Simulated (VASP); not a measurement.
A VASP calculation is set up with these files.

**KPOINTS**
```
Automatic mesh
0
Gamma
9 9 9
0 0 0
```

### INCAR
```
SYSTEM = AuZn
PREC = Accurate
ENCUT = 400
EDIFF = 1E-6
NELM = 100
ALGO = Normal
LREAL = .FALSE.
LASPH = .TRUE.
ISMEAR = 1
SIGMA = 0.1
GGA = PE
LMAXMIX = 6
LWAVE = .FALSE.
LCHARG = .FALSE.
ISIF = 2
IBRION = 2
NSW = 40
EDIFFG = 0.01
```

### POSCAR
```
AuZn
1
    3.2130000000     0.0000000000     0.0000000000
    0.0000000000     3.2130000000     0.0000000000
    0.0000000000     0.0000000000     3.2130000000
Zn Au
1 1
Direct
  0.5373482726   0.5155617803   0.5000000000
  0.0000000000   0.0000000000   0.0000000000
```

POTCAR, in this order: Zn Au (PBE.64 set). Program: vasp_std.

Output

standard output:
```
 POSCAR found type information on POSCAR ZnAu
 POSCAR found :  2 types and       2 ions
 Reading from existing POTCAR
 Reading from existing POTCAR
 LDA part: xc-table for (Slater+PW92), standard interpolation
 POSCAR, INCAR and KPOINTS ok, starting setup
 WAVECAR not read
 entering main loop
       N       E                     dE             d eps       ncg     rms          rms(c)
DAV:   1     0.110048146654E+03    0.11005E+03   -0.10024E+04  6278   0.163E+03
DAV:   2    -0.165622978040E+01   -0.11170E+03   -0.10813E+03  6507   0.304E+02
DAV:   3    -0.511925260755E+01   -0.34630E+01   -0.34530E+01  7396   0.642E+01
DAV:   4    -0.514074459672E+01   -0.21492E-01   -0.21490E-01  7207   0.439E+00
DAV:   5    -0.514099938307E+01   -0.25479E-03   -0.25479E-03  7585   0.478E-01    0.734E+00
DAV:   6    -0.474599925936E+01    0.39500E+00   -0.14420E+00  6346   0.142E+01    0.480E+00
DAV:   7    -0.472281531250E+01    0.23184E-01   -0.30998E-02  8528   0.382E+00    0.263E+00
DAV:   8    -0.471476779025E+01    0.80475E-02   -0.10891E-02  7725   0.122E+00    0.162E-01
DAV:   9    -0.471479505486E+01   -0.27265E-04   -0.42412E-04  6787   0.228E-01    0.828E-02
DAV:  10    -0.471480253738E+01   -0.74825E-05   -0.56595E-05  7564   0.103E-01    0.164E-02
DAV:  11    -0.471480322656E+01   -0.68919E-06   -0.10742E-05  6892   0.741E-02    0.545E-03
DAV:  12    -0.471480301916E+01    0.20741E-06   -0.57702E-07  3425   0.207E-02
   1 F= -.47148030E+01 E0= -.47147085E+01  d E =-.471480E+01
 curvature:   0.00 expect dE= 0.000E+00 dE for cont linesearch  0.000E+00
 trial: gam= 0.00000 g(F)=  0.110E-01 g(S)=  0.000E+00 ort = 0.000E+00 (trialstep = 0.100E+01)
 search vector abs. value=  0.110E-01
 bond charge predicted
       N       E                     dE             d eps       ncg     rms          rms(c)
DAV:   1    -0.472265852992E+01   -0.78553E-02   -0.30458E+00  6150   0.135E+01    0.681E-02
DAV:   2    -0.472450440753E+01   -0.18459E-02   -0.18549E-02  7060   0.134E+00    0.733E-02
DAV:   3    -0.472449059443E+01    0.13813E-04   -0.25293E-04  7480   0.133E-01    0.680E-02
DAV:   4    -0.472440501395E+01    0.85580E-04   -0.97192E-05  6822   0.673E-02    0.351E-02
DAV:   5    -0.472438865923E+01    0.16355E-04   -0.22365E-04  6451   0.881E-02    0.200E-02
DAV:   6    -0.472438262577E+01    0.60335E-05   -0.11577E-05  6451   0.239E-02    0.925E-03
DAV:   7    -0.472438124028E+01    0.13855E-05   -0.67737E-06  6619   0.183E-02    0.432E-04
DAV:   8    -0.472438124082E+01   -0.54342E-09   -0.65104E-08  3299   0.238E-03
   2 F= -.47243812E+01 E0= -.47242259E+01  d E =-.957822E-02
 trial-energy change:   -0.009578  1 .order   -0.009581   -0.011008   -0.008154
 step:   3.8572(harm=  3.8572)  dis= 0.05739  next Energy=    -4.736033 (dE=-0.212E-01)
 bond charge predicted
       N       E                     dE             d eps       ncg     rms          rms(c)
DAV:   1    -0.472194380903E+01    0.24374E-02   -0.25068E+01  6157   0.394E+01    0.194E-01
DAV:   2    -0.473747259870E+01   -0.15529E-01   -0.15634E-01  6997   0.388E+00    0.198E-01
DAV:   3    -0.473732052308E+01    0.15208E-03   -0.19983E-03  7459   0.395E-01    0.180E-01
DAV:   4    -0.473658544236E+01    0.73508E-03   -0.11592E-03  6598   0.209E-01    0.729E-02
DAV:   5    -0.473652141097E+01    0.64031E-04   -0.93486E-04  6528   0.204E-01    0.417E-02
DAV:   6    -0.473649603251E+01    0.25378E-04   -0.73473E-05  6584   0.598E-02    0.139E-02
DAV:   7    -0.473649381418E+01    0.22183E-05   -0.10487E-05  7025   0.242E-02    0.225E-03
DAV:   8    -0.473649381212E+01    0.20577E-08   -0.22446E-07  3327   0.398E-03
   3 F= -.47364938E+01 E0= -.47362632E+01  d E =-.216908E-01
 curvature:  -1.93 expect dE=-0.313E-04 dE for cont linesearch -0.201E-04
 trial: gam=-0.02933 g(F)=  0.162E-04 g(S)=  0.000E+00 ort = 0.339E-03 (trialstep = 0.157E+01)
 search vector abs. value=  0.581E-05
 reached required accuracy - stopping structural energy minimisation
```

File OUTCAR:
```
------------------------ aborting loop because EDIFF is reached ----------------------------------------
  FORCE on cell =-STRESS in cart. coord.  units (eV):
  Direction    XX          YY          ZZ          XY          YZ          ZX
  --------------------------------------------------------------------------------------
  Total       -0.5367190     -0.5357819     -0.5366726     -0.0000662      0.0000000      0.0000000
  in kB      -25.9253955    -25.8801318    -25.9231542     -0.0032000      0.0000000      0.0000000
  external PRESSURE =     -25.9095605 kB  Pullay stress =       0.0000000 kB
  volume of cell :       33.17
      direct lattice vectors                 reciprocal lattice vectors
     3.213000000  0.000000000  0.000000000     0.311235605  0.000000000  0.000000000
     0.000000000  3.213000000  0.000000000     0.000000000  0.311235605  0.000000000
     0.000000000  0.000000000  3.213000000     0.000000000  0.000000000  0.311235605
 POSITION                                       TOTAL-FORCE (eV/Angst)
 -----------------------------------------------------------------------------------
      1.66911      1.63087      1.60650        -0.012659      0.002828      0.000000
      0.05739      0.02563      0.00000         0.012659     -0.002828      0.000000
 -----------------------------------------------------------------------------------
    total drift:                               -0.000244     -0.001397      0.000010
  FREE ENERGIE OF THE ION-ELECTRON SYSTEM (eV)
  ---------------------------------------------------
  free  energy   TOTEN  =        -4.7364938121 eV

  energy  without entropy=       -4.7358020096  energy(sigma->0) =       -4.73626321

 reached required accuracy - stopping structural energy minimisation
```
(Selected blocks of OUTCAR.)

Question: The run ends quietly. Is anything wrong with it?

Answer: The cause: EDIFFG is positive, so the stop tests the energy change and not the forces. The run ends without an error. Against the sound run, the energy per atom (σ→0) stays essentially unchanged; the pressure rises by 0.01 GPa; the largest force rises by 0.005 eV/Å. To mend it, set EDIFFG = -0.01.

The mended run (PBE GGA, plane waves, VASP's PBE PAW potentials (set 64)) converges, and its OSZICAR ends with
```
   4 F= -.47365182E+01 E0= -.47362875E+01  d E =-.217152E-01
```

The compound is AuZn in the CsCl type structure. In the starting cell atoms are displaced from their ideal sites. The electron count is odd and the run is not spin-polarised, which forces a metal.
